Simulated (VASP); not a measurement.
Computed with r2SCAN meta-GGA, VASP's PBE PAW potentials (set 64) (plane waves; VASP).

The input files of a VASP run:

### KPOINTS
```
kpoints
0
Gamma
  14 14 7
0 0 0
```

**POSCAR**
```
Pd
1
    2.7505232748    -0.0000000000    -0.0000000000
   -1.3752616374     2.3820230916    -0.0000000000
    0.0000000000    -0.0000000000     4.5986248916
Pd
2
Direct
  0.6666670000   0.3333330000   0.7500000000
  0.3333330000   0.6666670000   0.2500000000
```

INCAR:
```
METAGGA  =  R2SCAN
LMAXMIX  =  4   # l cut-off of mixed one-centre charges
NSW  =  60
ISMEAR  =  1   # Methfessel-Paxton
ISIF  =  3   # ions, shape and volume
LMIXTAU  =  .TRUE.
LASPH  =  .TRUE.   # aspherical one-centre terms
ALGO  =  Normal
ENCUT  =  400
PREC  =  Accurate
EDIFFG  =  -0.01   # ionic stop
SYSTEM  =  Pd
LREAL  =  .FALSE.
LWAVE  =  .FALSE.
ISPIN  =  2
SIGMA  =  0.1
IBRION  =  2
LORBIT  =  10
LCHARG  =  .FALSE.
EDIFF  =  1E-6   # SCF stop (eV)
NELM  =  100
```

POTCAR, in this order: Pd (PBE.64 set). Program: vasp_std. The INCAR's line for the spin-polarised start is left out here.

The run wrote:

### OUTCAR
```
 ion  position               nearest neighbor table
   1  0.667  0.333  0.750-   2 2.79   2 2.79   2 2.79   2 2.79   2 2.79   2 2.79
   2  0.333  0.667  0.250-   1 2.79   1 2.79   1 2.79   1 2.79   1 2.79   1 2.79
  LATTYP: Found a hexagonal cell.
 ALAT       =     2.7505232748
 C/A-ratio  =     1.6719090995
 Subroutine PRICEL returns:
 Original cell was already a primitive cell.
 Subroutine GETGRP returns: Found 24 space group operations
The static configuration has the point symmetry D_3d.
 The point group associated with its full space group is D_6h.
The dynamic configuration has the point symmetry D_3d.
The overall configuration has the point symmetry D_3d.
 Subroutine INISYM returns: Found 24 space group operations
 Subroutine IBZKPT returns following result:
 Found     96 irreducible k-points:

 Following reciprocal coordinates:
            Coordinates               Weight
  0.000000  0.000000  0.000000      1.000000
  0.071429 -0.000000  0.000000      6.000000
  0.142857 -0.000000  0.000000      6.000000
  0.214286 -0.000000  0.000000      6.000000
  0.285714 -0.000000  0.000000      6.000000
  0.357143 -0.000000  0.000000      6.000000
  0.428571 -0.000000  0.000000      6.000000
  0.500000 -0.000000  0.000000      3.000000
  0.071429  0.071429  0.000000      6.000000
  0.142857  0.071429  0.000000     12.000000
  0.214286  0.071429  0.000000     12.000000
  0.285714  0.071429  0.000000     12.000000
  0.357143  0.071429  0.000000     12.000000
  0.428571  0.071429  0.000000     12.000000
  0.142857  0.142857  0.000000      6.000000
  0.214286  0.142857  0.000000     12.000000
  0.285714  0.142857  0.000000     12.000000
  0.357143  0.142857  0.000000     12.000000
  0.428571  0.142857  0.000000      6.000000
  0.214286  0.214286  0.000000      6.000000
  0.285714  0.214286  0.000000     12.000000
  0.357143  0.214286  0.000000     12.000000
  0.285714  0.285714  0.000000      6.000000
  0.357143  0.285714  0.000000      6.000000
  0.000000  0.000000  0.142857      2.000000
  0.071429 -0.000000  0.142857     12.000000
  0.142857 -0.000000  0.142857     12.000000
  0.214286 -0.000000  0.142857     12.000000
  0.285714 -0.000000  0.142857     12.000000
  0.357143 -0.000000  0.142857     12.000000
  0.428571 -0.000000  0.142857     12.000000
  0.500000 -0.000000  0.142857      6.000000
  0.071429  0.071429  0.142857     12.000000
  0.142857  0.071429  0.142857     24.000000
  0.214286  0.071429  0.142857     24.000000
  0.285714  0.071429  0.142857     24.000000
  0.357143  0.071429  0.142857     24.000000
  0.428571  0.071429  0.142857     24.000000
  0.142857  0.142857  0.142857     12.000000
  0.214286  0.142857  0.142857     24.000000
   k-points           NKPTS =     96   k-points in BZ     NKDIM =     96   number of bands    NBANDS=     15
   number of dos      NEDOS =    301   number of ions     NIONS =      2
   total plane-waves  NPLWV =   9720
   dimension x,y,z NGX =    18 NGY =   18 NGZ =   30
   dimension x,y,z NGXF=    36 NGYF=   36 NGZF=   60
   ions per type =               2
   PREC   = accura    normal or accurate (medium, high low for compatibility)
   ISTART =      0    job   : 0-new  1-cont  2-samecut
   ICHARG =      2    charge: 1-file 2-atom 10-const
   ISPIN  =      2    spin polarized calculation?
   LNONCOLLINEAR =      F non collinear calculations
   LSORBIT =      F    spin-orbit coupling
   INIWAV =      1    electr: 0-lowe 1-rand  2-diag
   ENCUT  =  400.0 eV  29.40 Ry    5.42 a.u.   4.49  4.49  7.50*2*pi/ulx,y,z
   NELM   =    100;   NELMIN=  2; NELMDL= -5     # of ELM steps
   EDIFF  = 0.1E-05   stopping-criterion for ELM
...
```

### OSZICAR
```
       N       E                     dE             d eps       ncg     rms          rms(c)
DAV:   1     0.526757716976E+02    0.52676E+02   -0.91072E+03  5775   0.107E+03
DAV:   2    -0.507564713928E+02   -0.10343E+03   -0.98601E+02  6166   0.251E+02
DAV:   3    -0.520309162214E+02   -0.12744E+01   -0.12698E+01  7279   0.324E+01
DAV:   4    -0.520404543348E+02   -0.95381E-02   -0.95375E-02  7193   0.254E+00
DAV:   5    -0.520406617953E+02   -0.20746E-03   -0.20746E-03  7440   0.393E-01    0.120E+01
DAV:   6    -0.460941820434E+02    0.59465E+01   -0.56306E+00  5921   0.270E+01    0.595E+00
DAV:   7    -0.457654169204E+02    0.32877E+00   -0.27358E-01  6243   0.554E+00    0.278E+00
DAV:   8    -0.460044334530E+02   -0.23902E+00   -0.61098E-01  5935   0.779E+00    0.254E+00
DAV:   9    -0.458189626369E+02    0.18547E+00   -0.20250E-01  5865   0.491E+00    0.274E-01
DAV:  10    -0.458508866481E+02   -0.31924E-01   -0.11097E-02  7027   0.102E+00    0.209E-01
DAV:  11    -0.458540898632E+02   -0.32032E-02   -0.11076E-03  7391   0.313E-01    0.178E-01
DAV:  12    -0.458548821441E+02   -0.79228E-03   -0.12966E-03  7034   0.346E-01    0.106E-01
DAV:  13    -0.458542771455E+02    0.60500E-03   -0.89173E-04  7398   0.303E-01    0.338E-02
DAV:  14    -0.458544253683E+02   -0.14822E-03   -0.25169E-05  6915   0.534E-02    0.120E-02
DAV:  15    -0.458547103661E+02   -0.28500E-03   -0.10409E-04  6551   0.993E-02    0.141E-02
DAV:  16    -0.458547227777E+02   -0.12412E-04   -0.99999E-06  7384   0.308E-02    0.124E-02
DAV:  17    -0.458547245804E+02   -0.18027E-05   -0.19275E-06  5113   0.136E-02    0.904E-03
DAV:  18    -0.458547231267E+02    0.14537E-05   -0.59980E-06  6733   0.261E-02    0.183E-03
DAV:  19    -0.458547240384E+02   -0.91165E-06   -0.66393E-08  3377   0.286E-03
   1 F= -.45854724E+02 E0= -.45854039E+02  d E =-.458547E+02  mag=     0.9056
```

OUTCAR:
```
------------------------ aborting loop because EDIFF is reached ----------------------------------------
  FORCE on cell =-STRESS in cart. coord.  units (eV):
  Direction    XX          YY          ZZ          XY          YZ          ZX
  --------------------------------------------------------------------------------------
  Total       -0.0054535     -0.0054535     -0.0020756      0.0000000      0.0000000      0.0000000
  in kB       -0.2899999     -0.2899999     -0.1103745      0.0000000      0.0000000      0.0000000
  external PRESSURE =      -0.2301248 kB  Pullay stress =       0.0000000 kB
  volume of cell :       30.13
      direct lattice vectors                 reciprocal lattice vectors
     2.750523275  0.000000000  0.000000000     0.363567183  0.209905606  0.000000000
    -1.375261637  2.382023092  0.000000000     0.000000000  0.419811212  0.000000000
     0.000000000  0.000000000  4.598624892     0.000000000  0.000000000  0.217456310
 POSITION                                       TOTAL-FORCE (eV/Angst)
 -----------------------------------------------------------------------------------
      1.37526      0.79401      3.44897         0.000000     -0.000000      0.000000
     -0.00000      1.58802      1.14966        -0.000000      0.000000      0.000000
 -----------------------------------------------------------------------------------
    total drift:                                0.000030     -0.000018      0.000033
  FREE ENERGIE OF THE ION-ELECTRON SYSTEM (eV)
  ---------------------------------------------------
  free  energy   TOTEN  =       -45.8547240384 eV

  energy  without entropy=      -45.8526685831  energy(sigma->0) =      -45.85403889

 total charge

# of ion       s       p       d       tot
------------------------------------------
    1        0.503   0.442   8.495   9.439
    2        0.503   0.442   8.495   9.439
--------------------------------------------------
tot          1.005   0.883  16.990  18.878

 magnetization (x)

# of ion       s       p       d       tot
------------------------------------------
    1        0.001  -0.013   0.471   0.459
    2        0.001  -0.013   0.471   0.459
--------------------------------------------------
tot          0.001  -0.027   0.943   0.917

 reached required accuracy - stopping structural energy minimisation
```
(Selected blocks of OUTCAR.)

OUTCAR:
```
 val. band max:        9.3326528836   @ k =   0.2143   0.0714   0.4286

 cond. band min:       9.3395595396   @ k =   0.3571   0.1429   0.4286


 Fermi energy:         9.3379048463

 spin component 1

 k-point     1 :       0.0000    0.0000    0.0000
  band No.  band energies     occupation
      1       2.2461      1.00000
      2       3.8125      1.00000
      3       6.0354      1.00000
      4       6.2847      1.00000
      5       6.2847      1.00000
      6       6.6229      1.00000
      7       6.6229      1.00000
      8       7.3982      1.00000
      9       7.3982      1.00000
     10       8.7959      1.00000
     11       8.7959      1.00000
     12      10.4191     -0.00000
     13      16.2654      0.00000
     14      27.3021      0.00000
     15      28.8175      0.00000

 k-point     2 :       0.0714   -0.0000    0.0000
  band No.  band energies     occupation
      1       2.4169      1.00000
      2       3.9319      1.00000
      3       5.9545      1.00000
      4       6.3502      1.00000
      5       6.3972      1.00000
      6       6.5706      1.00000
      7       6.7271      1.00000
      8       7.2721      1.00000
      9       7.3289      1.00000
     10       8.2192      1.00000
     11       8.8248      1.00000
     12      11.2055     -0.00000
     13      16.2739      0.00000
     14      27.3265      0.00000
     15      29.0190      0.00000

 k-point     3 :       0.1429   -0.0000    0.0000
  band No.  band energies     occupation
      1       2.8999      1.00000
      2       4.2335      1.00000
      3       5.7677      1.00000
      4       6.3663      1.00000
      5       6.6471      1.00000
      6       6.7230      1.00000
      7       6.7771      1.00000
      8       7.0278      1.00000
      9       7.1519      1.00000
     10       7.5872      1.00000
     11       8.8897      1.00000
     12      12.5952      0.00000
     13      16.3135      0.00000
...
```

The run starts ferromagnetic, with 0.5 μB on each atom, and stays so. Real palladium has no magnetic order, and meta-GGAs such as r2SCAN tend to overstate magnetism in metals, so the moment isn't to be taken as palladium's own.

The structure comes from a computed database's Pd entry (P6_3/mmc); this is a hypothetical hcp form, whereas real palladium is fcc. It was relaxed first. The start is the result of an earlier pass.
